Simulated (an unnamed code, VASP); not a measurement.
## Cross-check of BP (zigzag BP ribbon N=3 bare edges) between VASP and the unnamed code

One calculation is typed for both programs; each brings its own data sets. How far apart do they land? Of the first pair: The structure shown is the start of the unnamed-code relaxation below; VASP solves that cell, so the two are compared at the walk's first step.

Program: the unnamed code. Level of theory: plane waves, with VASP 6.6.1 beside it; PBE. Results are calculated unless marked as measured.

## Step 1: The structure

The cell holds 6 atoms: 3 B and 3 P. Cell: a = 13.510 Å, b = 7.000 Å, c = 3.222 Å, α = 90.0°, β = 90.0°, γ = 90.0°. Vacuum lies along a and b. The structure's axis is c.

## Step 2: unnamed code: relaxation, PBE

The unnamed code runs on its default PAW (the set named soft_2) files.

The two programs are compared at the cell with which this relaxation starts, whose forces are those of its first step.

Input file input.yaml:

```yaml
crystal:
  lattice:
    - [13.51, 0.0, 0.0]
    - [0.0, 7.0, 0.0]
    - [0.0, 0.0, 3.2216145021]
  atoms:
    - { symbol: B, position: [0.259067358, 0.5, 0.0], spin: 0.5 }
    - { symbol: P, position: [0.534418949, 0.5, 0.0] }
    - { symbol: B, position: [0.672094745, 0.5, 0.0] }
    - { symbol: P, position: [0.327905255, 0.5, 0.5] }
    - { symbol: B, position: [0.465581051, 0.5, 0.5] }
    - { symbol: P, position: [0.740932642, 0.5, 0.5], spin: -0.5 }
magnetization:
  spin_polarized: true
kpoints:
  mp_grid: { grid: [1, 1, 25] }
scf:
  occupations: { method: fermi_dirac, width: 0.05 }
hamiltonian:
  xc: pbe
relax:
  cell: { fix: [a, b, alpha, beta, gamma] }
  max_steps: 60
```

On the command line:

```sh
$ dft run input.yaml --threads 8 --pin off --max-ram 16384MiB --backend cpu --events-out ev --progress --plain --runs-dir out
```

Numbers of over 12 decimals in the logs are rounded to 6 here.

Output:

```text
Engine: dft, aarch64-unknown-linux-gnu
Pseudopotentials: kind: paw
Pseudopotential: B, paw, valence charge 3, recommended cutoff 420 eV (normal), B.paw
Pseudopotential: P, paw, valence charge 5, recommended cutoff 420 eV (normal), P.paw
Functional definition: PBE
  parameter kappa = 0.804
  parameter beta = 0.066725
  exchange = pbe_x(kappa = kappa, mu = beta*pi^2/3)
  correlation = pbe_c(beta = beta)
Crystal: 6 atoms, lattice volume = 304.668 Å³
Basis set: ecut = 420 eV, 5953 PW (Γ), exchange–correlation on 192×96×48 points (8 copies of the dense FFT grid, shifted against one another)
Bands: 19, of which v1, the nominal top of the filled ones, is band 12 counted from 1 (11 counted from 0)
Symmetry: 4 space group operations
Space group: Pmm2 (ITA 25), of the structure as read, at distance tolerance 6.7e-5 Å
Magnetic group: BNS 25.57 (UNI 155), of the structure as read, at distance tolerance 6.7e-5 Å
k-points: 13 of 25
Non-local potential: B, projectors of the file, l = 0: 2, l = 1: 2, l = 2: 1
Non-local potential: P, projectors of the file, l = 0: 2, l = 1: 2, l = 2: 2
PAW form: soft (Blöchl's): semilocal exchange-correlation on the pseudo side does not see the compensation charge
PAW one-centre angular grid: B, 110 points (default); XC on 64 Gauss nodes
PAW one-centre angular grid: P, 110 points (default); XC on 64 Gauss nodes
Initial density: superposition of atomic densities (neutral atoms: chi_scale 0, normalization atom)
Starting moments: Σ|m| = 1 μB on 2 of 6 sites
Starting magnetic order: compensated ferrimagnet; no operation exchanges its spin sublattices
Initial wavefunctions: pseudopotential atomic-orbital guess
Functional: x = pbe(κ = 0.804, μ = 0.219515), c = pbe(β = 0.066725)
SCF iter   1: F=—  HF=-2733.396750 eV  |F-HF|=—  |Δ(HF+E_count)|=         —  Δρ=2.19e-2 (↑2.18e-2 ↓2.19e-2)  dr2=8.36e0  dr2_m=6.24e-2  M=0.557 μB ∫|m|=0.748 μB  β_m=0.30  ethr=3.10e-3  ⟨swp⟩=9.9  Hψ=3852  notcnv=0  defer=3
preconditioner: auto → LDOS  [metal: Δε(μ)=0.007 eV  Ē_g=9.387 eV  σ=0.050 eV  W_gap=0.03  n_scr=20 (ndim 8)  ℏωp=10.4 eV  f_vac=0.493  D(μ)=5.33/eV (n_scr^D=20)]
spin=Collinear: LDOS preconditioning applied to the charge; magnetization (m = ρ↑ − ρ↓) channel mixes plain (no charge-response kernel on spin).
SCF iter   2: F=—  HF=-2732.061364 eV  |F-HF|=—  |Δ(HF+E_count)|=    1.34e0  Δρ=1.44e-2 (↑1.40e-2 ↓1.44e-2)  dr2=3.94e0  dr2_m=3.55e-2  M=0.533 μB ∫|m|=0.769 μB  β_m=0.30  ethr=3.10e-3  ⟨swp⟩=3.2  Hψ=1146  notcnv=0  defer=35
SCF iter   3: F=—  HF=-2731.174143 eV  |F-HF|=—  |Δ(HF+E_count)|=   8.87e-1  Δρ=5.91e-3 (↑5.33e-3 ↓5.91e-3)  dr2=8.58e-1  dr2_m=2.32e-2  M=0.505 μB ∫|m|=0.874 μB  β_m=0.30  ethr=3.10e-3  ⟨swp⟩=3.9  Hψ=1356  notcnv=0  defer=36
SCF iter   4: F=—  HF=-2731.126859 eV  |F-HF|=—  |Δ(HF+E_count)|=   4.73e-2  Δρ=4.21e-3 (↑3.41e-3 ↓4.21e-3)  dr2=1.56e-1  dr2_m=2.46e-2  M=0.591 μB ∫|m|=0.995 μB  β_m=0.30  ethr=3.10e-3  ⟨swp⟩=2.5  Hψ=768  notcnv=0  defer=38
SCF iter   5: F=—  HF=-2731.151158 eV  |F-HF|=—  |Δ(HF+E_count)|=   2.43e-2  Δρ=3.29e-3 (↑2.58e-3 ↓3.29e-3)  dr2=4.08e-2  dr2_m=1.89e-2  M=0.633 μB ∫|m|=1.046 μB  β_m=0.30  ethr=6.52e-4  ⟨swp⟩=3.3  Hψ=761  notcnv=0  defer=38
SCF iter   6: F=—  HF=-2731.172276 eV  |F-HF|=—  |Δ(HF+E_count)|=   2.11e-2  Δρ=2.34e-3 (↑1.98e-3 ↓2.34e-3)  dr2=2.55e-3  dr2_m=1.26e-2  M=0.648 μB ∫|m|=1.069 μB  β_m=0.30  ethr=1.70e-4  ⟨swp⟩=4.0  Hψ=1009  notcnv=0  defer=37
SCF iter   7: F=—  HF=-2731.190089 eV  |F-HF|=—  |Δ(HF+E_count)|=   1.78e-2  Δρ=1.80e-3 (↑1.80e-3 ↓1.76e-3)  dr2=8.62e-4  dr2_m=8.77e-3  M=0.658 μB ∫|m|=1.101 μB  β_m=0.30  ethr=1.06e-5  ⟨swp⟩=2.5  Hψ=988  notcnv=0  defer=36
SCF iter   8: F=—  HF=-2731.201862 eV  |F-HF|=—  |Δ(HF+E_count)|=   1.18e-2  Δρ=1.56e-3 (↑1.56e-3 ↓1.35e-3)  dr2=1.37e-3  dr2_m=5.85e-3  M=0.663 μB ∫|m|=1.123 μB  β_m=0.30  ethr=3.59e-6  ⟨swp⟩=2.5  Hψ=849  notcnv=0  defer=36
SCF iter   9: F=—  HF=-2731.209356 eV  |F-HF|=—  |Δ(HF+E_count)|=   7.49e-3  Δρ=1.37e-3 (↑1.37e-3 ↓1.03e-3)  dr2=3.17e-3  dr2_m=3.94e-3  M=0.666 μB ∫|m|=1.142 μB  β_m=0.30  ethr=3.59e-6  ⟨swp⟩=2.0  Hψ=745  notcnv=0  defer=36
SCF iter  10: F=—  HF=-2731.214026 eV  |F-HF|=—  |Δ(HF+E_count)|=   4.67e-3  Δρ=1.17e-3 (↑1.17e-3 ↓7.91e-4)  dr2=3.72e-3  dr2_m=2.59e-3  M=0.668 μB ∫|m|=1.155 μB  β_m=0.30  ethr=3.59e-6  ⟨swp⟩=2.3  Hψ=801  notcnv=0  defer=36
Mixer restart at iter 10: flushing history
spin-set hold released at iteration 10 (site moments contracting): the magnetisation degrees of freedom join the quasi-Newton model from the next iteration; the mixer history was flushed
SCF iter  11: F=—  HF=-2731.216904 eV  |F-HF|=—  |Δ(HF+E_count)|=   2.88e-3  Δρ=9.31e-4 (↑9.31e-4 ↓6.00e-4)  dr2=2.81e-3  dr2_m=1.57e-3  M=0.668 μB ∫|m|=1.163 μB  β_m=0.56  ethr=3.59e-6  ⟨swp⟩=2.2  Hψ=689  notcnv=0  defer=36
[...]
SCF iter   8: F=-2731.324591 eV  HF=-2731.324591 eV  |F-HF|=1.06e-9  |Δ(HF+E_count)|=   1.80e-9  Δρ=6.68e-7 (↑6.68e-7 ↓4.89e-7)  dr2=3.24e-9  dr2_m=6.22e-10  M=0.698 μB ∫|m|=1.063 μB  ethr=1.22e-10  ⟨swp⟩=2.0  Hψ=1620  notcnv=0
the starting moments, 1 μB in size (2 sites), cancel, and the state that the SCF closed on does not: its net magnetisation is 7.0e-1 μB in size, over 0.1 of its absolute magnetisation of 1.0e0 μB.
SCF 3 converged in 8 iterations: F = -2731.324591 eV  dr2 = 3.24e-9
  greatest PAW one-centre occupation: 0.813 electrons in one spin orbital (limit 2), on the P atom at site 5 (counted from 0), in its partial waves of l = 0
relax step   3: F+E_penalty+E_count = -2731.32459102 eV  Δ(F+E_penalty+E_count) = -2.669e-2 eV  max|allowed force component| = 1.425e-1 eV/Å  Δτ_max = 0.0271 Å  P = +0.154 GPa  Ω = 301.151 Å³  energy of the carried Pulay correction = +5.832e-4 eV  fix = [a, b, alpha, beta, gamma]  reactions: a +0.058, b +0.283 GPa  (8 SCF iters, dr2 threshold 6.00e-7 eV, accepted)
[...]
relax step   4: F+E_penalty+E_count = -2731.32567692 eV  Δ(F+E_penalty+E_count) = -1.086e-3 eV  max|allowed force component| = 7.849e-3 eV/Å  Δτ_max = 0.0061 Å  P = +0.113 GPa  Ω = 301.704 Å³  energy of the carried Pulay correction = +4.911e-4 eV  fix = [a, b, alpha, beta, gamma]  reactions: a +0.049, b +0.283 GPa  (6 SCF iters, dr2 threshold 6.00e-7 eV, accepted)
[...]
relax step   5: F+E_penalty+E_count = -2731.32516181 eV  Δ(F+E_penalty+E_count) = +5.151e-4 eV  max|allowed force component| = 7.934e-3 eV/Å  Δτ_max = 0.0000 Å  P = +0.110 GPa  Ω = 301.704 Å³  fix = [a, b, alpha, beta, gamma]  reactions: a +0.047, b +0.278 GPa  stress off target by 5.90e-3 GPa on what of the cell is left free  SCF on the basis re-selected at this cell (its energy is not comparable with the rows above)  (5 SCF iters)
basis re-selected at this cell: Δ(F+E_penalty+E_count) = +5.151e-4 eV, ΔP = -0.003 GPa vs the last step (what re-selecting the basis moved, of the pressure what is left beyond the Pulay correction that the steps carried, after the strain that the cell walked since its last selection, with what the two solves' SCF thresholds leave and, on support functions, any second-order correction that the steps lacked; it is no m [...]
SCF converged after 5 iterations
Magnetization: 0.6871 μB (12.3435 up, 11.6565 down)
Absolute magnetization: 1.0662 μB (∫|ρ↑−ρ↓|, with the PAW one-centre terms)
Spin contamination: 0.1384 ħ² per cell (⟨S²⟩ above its minimum at these occupations)
Per-site moments (μB) at R_I (Å): [(0.279896, 0.744718), (-0.00787276, 0.762598), (-0.012046, 0.774635), (7.043521149411703e-5, 0.744718), (0.027902, 0.762598), (-0.027092, 0.778431)]
Free energy (F): -2731.325162 eV
Harris-Foulkes:  -2731.325162 eV  (|F-HF|=9.09e-13)
Internal energy: -2731.314385 eV  (E = F + TS)
E sigma→0 (E₀):  -2731.319773 eV
Entropy (-TS):   -0.010777 eV (-1.796 meV/atom)
Fermi energy:    -2.234834 eV
--- Per-component energies (eV) ---
  E_band       = -180.136031
  E_kinetic    = 348.603103
  E_local      = -2046.310842  (includes V_loc(G=0)·N_el)
  E_nonlocal   = 139.458333
  E_hartree    = 849.026933
  E_xc         = -275.522519
  E_vxc        = -289.028167  (∫ρ·V_xc dr)
  E_paw        = -1944.141362  (= ΣΔE_a)
  E_vpaw       = -30.912270  (= ΣTr[D̂ρ^β])
  E_aug_tail   = 0.000002  (compensation charges beyond the density's cutoff)
  E_ewald      = 197.571967
  E_smearing   = -0.010777  (= −TS)
  E_closure    = -0.000000  (closes the sum)
  Σ components = -2731.325162   (vs F -2731.325162, Δ=0.00e0)
--- Forces (eV/Å), atoms counted from 1 ---
  atom   1  B     -0.00058592     0.00000000     0.00000000
  atom   2  P     -0.00793366     0.00000000     0.00000000
  atom   3  B      0.00605762     0.00000000     0.00000000
  atom   4  P     -0.00750041     0.00000000     0.00000000
  atom   5  B      0.00648861     0.00000000     0.00000000
  atom   6  P      0.00347638     0.00000000     0.00000000
  max |Σ_I F_I| component: 2.62e-6 eV/Å
--- Stress (GPa, compression-positive) ---
        0.047178       0.000000       0.000000
        0.000000       0.278352       0.000000
        0.000000       0.000000       0.005899
  P = ⅓ Tr σ = 0.1105 GPa (1.105 kbar)
--- Relaxed structure (4 steps of the walk, 4 accepted, 1 SCFs on fresh bases) ---
  F+E_penalty+E_count = -2731.32516181 eV   max|allowed force component| = 7.934e-3 eV/Å   (the final SCF, on the basis selected at the relaxed cell)
  cell:  # Å, volume = 301.7043 Å³
    - [13.51, 0.0, 0.0]
    - [0.0, 7.0, 0.0]
    - [0.0, 0.0, 3.190275]
  atoms:
    - { symbol: B, position: [0.260880, 0.5, 0.0] }
    - { symbol: P, position: [0.533048, 0.5, 0.0] }
    - { symbol: B, position: [0.672049, 0.5, 0.0] }
    - { symbol: P, position: [0.323465, 0.5, 0.5] }
    - { symbol: B, position: [0.463876, 0.5, 0.5] }
    - { symbol: P, position: [0.746683, 0.5, 0.5] }
```

The job ended after 14 s (8 threads of Arm Neoverse V2, shared host).

Reading the cycles: dr2 is the Hartree energy of the density residual (eV), the measure of convergence; HF is the Harris–Foulkes estimate of the energy, which meets the free energy F at convergence.

[end of part 1 of 2]

[Lines on the potential files, build, host, timing and source positions are cut from VASP's logs without a mark.]

[Logs are printed without paths, hosts, clocks, repeated set-up lines and the standing remarks that a program may print on its own settings, such as how far it seeks lower states.]

[Hosts, paths, dates, database ids (printed as entryN), source tags and the programs' standing remarks are cut or masked in the printed files.]

[VASP runs that did not converge can be left out without a line of their own.]
